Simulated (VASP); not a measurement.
# Mn in VASP: single point with PBEsol

Aim: the single point of Mn with PBEsol.

Everything below comes from runs of VASP 6.6.1. Logs are shortened: lines on timing, memory, paths and dates and some standing lists are left out, and cuts for length are marked.

### Step 1. The cell of the first run

The cell holds a slab with vacuum, 1 atom: a = 2.540 Å, b = 2.540 Å, c = 14.000 Å, α = 90.00°, β = 90.00°, γ = 120.00°.

### Step 2. Single point, PBEsol, non-collinear spin, typed start, spin-orbit coupling

Input file INCAR:

```
SYSTEM = Mn
PREC     = Accurate       ! precision mode
ENCUT    = 520            ! plane-wave cutoff, eV
EDIFF    = 1E-6           ! SCF threshold, eV
ISMEAR   = -1             ! smearing method
SIGMA    = 0.05           ! smearing width, eV
LREAL    = .False.        ! projectors in reciprocal space
LASPH    = .True.         ! aspherical terms in the spheres
NELM     = 150            ! most SCF steps
ALGO     = Normal         ! electronic algorithm
ISIF     = 2              ! what is computed and relaxed
LWAVE    = .False.        ! write WAVECAR
LCHARG   = .True.         ! write CHGCAR
MAGMOM   = 3.2 0 0        ! initial moments
LORBIT   = 11             ! projections on sites
LSORBIT  = .True.         ! spin-orbit coupling
GGA_COMPAT= .False.      
LORBMOM  = .True.       
LMAXMIX  = 4              ! l up to which the mixer works
GGA      = PS             ! functional
LVHAR    = .True.       
NBANDS   = 24             ! bands
```

Input file KPOINTS:

```
Automatic mesh
0
Gamma
  24 24 1
  0 0 0
```

Input file POSCAR:

```
Mn
1.0
    2.5400000000      0.0000000000      0.0000000000
   -1.2700000000      2.1997050000      0.0000000000
    0.0000000000      0.0000000000     14.0000000000
Mn
1
Direct
    0.0000000000      0.0000000000      0.5000000000
```

Potentials or basis: VASP PAW PBE potentials, release 64 (Mn_pv).

On the command line:

```
cat potpaw_PBE.64/Mn_pv/POTCAR > POTCAR
mpirun -np 1 vasp_ncl > vasp.out
```

OUTCAR:

```text
SYSTEM = Mn
   PREC = Accurate
   ENCUT = 520
   EDIFF = 1E-6
   ISMEAR = -1
   LREAL = .False.
   LASPH = .True.
   NELM = 150
   ISIF = 2
   LORBIT = 11
   LSORBIT = .True.
   GGA = PS

 ion  position               nearest neighbor table
   1  0.000  0.000  0.500-

  LATTYP: Found a hexagonal cell.
 ALAT       =     2.5400000000
 C/A-ratio  =     5.5118110236

  Lattice vectors:

 A1 = (   2.5400000000,   0.0000000000,   0.0000000000)
 A2 = (  -1.2700000000,   2.1997050000,   0.0000000000)
 A3 = (   0.0000000000,   0.0000000000,  14.0000000000)

Analysis of symmetry for initial positions (statically):
=====================================================================
 Subroutine PRICEL returns:
 Original cell was already a primitive cell.

 Routine SETGRP: Setting up the symmetry group for a
 hexagonal supercell.

 Subroutine GETGRP returns: Found 24 space group operations
 (whereof 24 operations were pure point group operations)
 out of a pool of 24 trial point group operations.

The static configuration has the point symmetry D_6h.

Analysis of symmetry for dynamics (positions and initial velocities):
=====================================================================
 Subroutine PRICEL returns:
 Original cell was already a primitive cell.

 Routine SETGRP: Setting up the symmetry group for a
 hexagonal supercell.

 Subroutine GETGRP returns: Found 24 space group operations
 (whereof 24 operations were pure point group operations)
 out of a pool of 24 trial point group operations.

The dynamic configuration has the point symmetry D_6h.

Analysis of structural, dynamic, and magnetic symmetry:
=====================================================================
 Subroutine PRICEL returns:
 Original cell was already a primitive cell.

 Routine SETGRP: Setting up the symmetry group for a
 hexagonal supercell.

 Subroutine GETGRP returns: Found  4 space group operations
 (whereof  4 operations were pure point group operations)
 out of a pool of 24 trial point group operations.

The overall configuration has the point symmetry C_2h.

 Subroutine INISYM returns: Found  4 space group operations
 (whereof  4 operations are pure point group operations),
 and found     1 'primitive' translations

----------------------------------------------------------------------------------------

                                     Primitive cell

  volume of cell :      78.2215

  direct lattice vectors                    reciprocal lattice vectors
     2.540000000  0.000000000  0.000000000     0.393700787  0.227303207  0.000000000
    -1.270000000  2.199705000  0.000000000     0.000000000  0.454606413  0.000000000
     0.000000000  0.000000000 14.000000000     0.000000000  0.000000000  0.071428571

  length of vectors
     2.540000000  2.540000411 14.000000000     0.454606487  0.454606413  0.071428571

  position of ions in fractional coordinates (direct lattice)
     0.000000000  0.000000000  0.500000000

  ion indices of the primitive-cell ions
   primitive index   ion index
                 1           1

----------------------------------------------------------------------------------------

 KPOINTS: Automatic mesh

Automatic generation of k-mesh.
 Grid dimensions read from file:
 generate k-points for:   24   24    1

 Generating k-lattice:

  Cartesian coordinates                     Fractional coordinates (reciprocal lattice)
     0.016404199  0.009470967  0.000000000     0.041666667  0.000000000  0.000000000
     0.000000000  0.018941934  0.000000000     0.000000000  0.041666667  0.000000000
     0.000000000  0.000000000  0.071428571     0.000000000  0.000000000  1.000000000

  Length of vectors
     0.018941937  0.018941934  0.071428571

  Shift w.r.t. Gamma in fractional coordinates (k-lattice)
     0.000000000  0.000000000  0.000000000
[... 45 lines left out ...]
   ISPIN  =      1    spin polarized calculation?
   LNONCOLLINEAR =      T non collinear calculations
   LSORBIT =      T    spin-orbit coupling
   LASPH  =      T    aspherical Exc in radial PAW
   ENCUT  =  520.0 eV  38.22 Ry    6.18 a.u.   4.72  4.72 26.03*2*pi/ulx,y,z
   NELM   =    150;   NELMIN=  2; NELMDL= -5     # of ELM steps
   EDIFF  = 0.1E-05   stopping-criterion for ELM
   LREAL  =      F    real-space projection
   EDIFFG = 0.1E-04   stopping-criterion for IOM
   NSW    =      0    number of steps for IOM
   IBRION =     -1    ionic relax: 0-MD 1-quasi-New 2-CG
   NFREE  =      0    steps in history (QN), initial steepest desc. (CG)
   ISIF   =      2    stress and relaxation
   ISYM   =      2    0-nonsym 1-usesym 2-fastsym
   POTIM  = 0.5000    time-step for ionic-motion
   TEBEG  =    0.0;   TEEND  =   0.0 temperature during run
   PSTRESS=    0.0 pullay stress
   NELECT =      13.0000    total number of electrons
   NUPDOWN=      -1.0000    fix difference up-down
   EMIN   =  10.00;   EMAX   =-10.00  energy-range for DOS
   EFERMI =   0.00;   METHOD = LEGACY
   ISMEAR =    -1;   SIGMA  =   0.05  broadening in eV -4-tet -1-fermi 0-gaus
   EFERMI_NEDOS =   21; number of points for ismear=-14 and -15
   IALGO  =     38    algorithm
   IMIX   =      4    mixing-type and parameters
     AMIX     =   0.40;   BMIX     =  1.00
     AMIX_MAG =   1.60;   BMIX_MAG =  1.00
  volume/ion in A,a.u.               =      78.22       527.86
  Fermi-wavevector in a.u.,A,eV,Ry     =   0.900079  1.700902 11.022650  0.810142
  Thomas-Fermi vector in A             =   2.022992
   LORBIT       =     11    0 simple, 1 ext, 2 COOP (PROOUT), +10 PAW based schemes
   GGA     = PS    functional components
   LHFCALC =     F    Hartree Fock is set to
   AEXX    =    0.0000 exact exchange contribution
   IVDW    =     0    specifies the selected vdW correction
   LEPSILON=     F    determine dielectric tensor
   LRPA    =     F    only Hartree local field effects (RPA)
  energy-cutoff  :      520.00
  volume of cell :       78.22
 maximum number of plane-waves:      4262
   NGX =  9   NGY =  9   NGZ = 53

 number of electron      12.9999993 magnetization       3.6591690      0.0000000      0.0000000

 number of electron      12.9999993 magnetization       3.6596051     -0.0000000      0.0000000

 number of electron      12.9999993 magnetization       3.6592611     -0.0000000     -0.0000000

 Free energy of the ion-electron system (eV)
  ---------------------------------------------------
  ext. energy  EPLUGINS =         0.00000000
  ---------------------------------------------------
  free energy    TOTEN  =        -7.51936961 eV

  energy without entropy =       -7.49863319  energy(sigma->0) =       -7.50900140

 E-fermi :  -1.9978     XC(G=0):  -3.3482

 val. band max:       -2.0043668790   @ k =  -0.4583   0.2500   0.0000
 cond. band min:      -1.9908227690   @ k =  -0.1667   0.3750   0.0000
 fundamental gap:      0.0135441099
 Fermi energy:        -1.9978441406

 k-point     1 :       0.0000    0.0000    0.0000
  band No.  band energies     occupation
      1     -51.4829      1.00000
      2     -50.8510      1.00000
      3     -50.4757      1.00000
      4     -47.7813      1.00000
      5     -47.4332      1.00000
      6     -47.0654      1.00000
[... 637 lines left out ...]
     23       7.4734      0.00000
     24       8.3997      0.00000

 [... further k-points ...]

------------------------ aborting loop because EDIFF is reached ----------------------------------------

  FORCE on cell =-STRESS in cart. coord.  units (eV):
  Direction    XX          YY          ZZ          XY          YZ          ZX
  --------------------------------------------------------------------------------------
  -------------------------------------------------------------------------------------
  Total        0.0923965      0.0914675     -0.0030567      0.0000000      0.0000001      0.0000000
  in kB        1.8925181      1.8734894     -0.0626091      0.0000000      0.0000022      0.0000000
  external PRESSURE =       1.2344661 kB  Pullay stress =       0.0000000 kB

 VOLUME and BASIS-vectors are now :
 -----------------------------------------------------------------------------
  energy-cutoff  :      520.00
  volume of cell :       78.22
      direct lattice vectors                 reciprocal lattice vectors
     2.540000000  0.000000000  0.000000000     0.393700787  0.227303207  0.000000000
    -1.270000000  2.199705000  0.000000000     0.000000000  0.454606413  0.000000000
     0.000000000  0.000000000 14.000000000     0.000000000  0.000000000  0.071428571

 POSITION                                       TOTAL-FORCE (eV/Angst)
 -----------------------------------------------------------------------------------
      0.00000      0.00000      7.00000         0.000000      0.000000      0.000000
 -----------------------------------------------------------------------------------
    total drift:                               -0.000000      0.000000      0.000000

  FREE ENERGIE OF THE ION-ELECTRON SYSTEM (eV)
  ---------------------------------------------------
  free  energy   TOTEN  =        -7.5193696146 eV

  energy  without entropy=       -7.4986331870  energy(sigma->0) =       -7.50900140

 orbital moment (x)

 # of ion     p       d       tot
 ----------------------------------------
  1        -0.001   0.016   0.015
 ----------------------------------------
           -0.001   0.016   0.015

 orbital moment (y)

 # of ion     p       d       tot
 ----------------------------------------
  1         0.000   0.000   0.000
 ----------------------------------------
            0.000   0.000   0.000

 orbital moment (z)

 # of ion     p       d       tot
 ----------------------------------------
  1         0.000  -0.000  -0.000
 ----------------------------------------
            0.000  -0.000  -0.000

 Spin-Orbit-Coupling matrix elements

 Ion:    1  E_soc:     -0.0295818
 l=   1
     0.0000000    -0.0036516    -0.0037428
    -0.0036516     0.0000000    -0.0036377
    -0.0037428    -0.0036377     0.0000000
 l=   2
     0.0000000    -0.0002973     0.0000000    -0.0001718    -0.0013984
    -0.0002973     0.0000000    -0.0002434    -0.0002841    -0.0001718
     0.0000000    -0.0002434     0.0000000    -0.0008951     0.0000000
    -0.0001718    -0.0002841    -0.0008951     0.0000000    -0.0002970
    -0.0013984    -0.0001718     0.0000000    -0.0002970     0.0000000
 l=   3
     0.0000000     0.0000000     0.0000000     0.0000000     0.0000000     0.0000000     0.0000000
     0.0000000     0.0000000     0.0000000     0.0000000     0.0000000     0.0000000     0.0000000
     0.0000000     0.0000000     0.0000000     0.0000000     0.0000000     0.0000000     0.0000000
     0.0000000     0.0000000     0.0000000     0.0000000     0.0000000     0.0000000     0.0000000
     0.0000000     0.0000000     0.0000000     0.0000000     0.0000000     0.0000000     0.0000000
     0.0000000     0.0000000     0.0000000     0.0000000     0.0000000     0.0000000     0.0000000
     0.0000000     0.0000000     0.0000000     0.0000000     0.0000000     0.0000000     0.0000000

 total charge

# of ion       s       p       d       tot
------------------------------------------
    1        0.394   6.186   5.058  11.638

 magnetization (x)

# of ion       s       p       d       tot
------------------------------------------
    1        0.029   0.070   3.177   3.276

 magnetization (y)

# of ion       s       p       d       tot
------------------------------------------
    1        0.000   0.000   0.000   0.000

 magnetization (z)

# of ion       s       p       d       tot
------------------------------------------
    1        0.000   0.000   0.000   0.000
```

Run time: 9.6 min. Hardware: 1 thread of Intel Xeon 6975P-C (Granite Rapids), shared host; peak memory 0.63 GiB.

Results:

* Free energy: -7.5194 eV
* Net moment: 3.66 μB per cell
* Valence electrons inside the program's atomic spheres: Mn 11.64

Moments on the atoms (μB; x, y, z):
```
Mn  3.28 0.00 0.00
```

Caveat: there is no dipole correction, which matters where the two faces differ; the PAW data sets were made with another functional, which shifts forces and pressure a little.
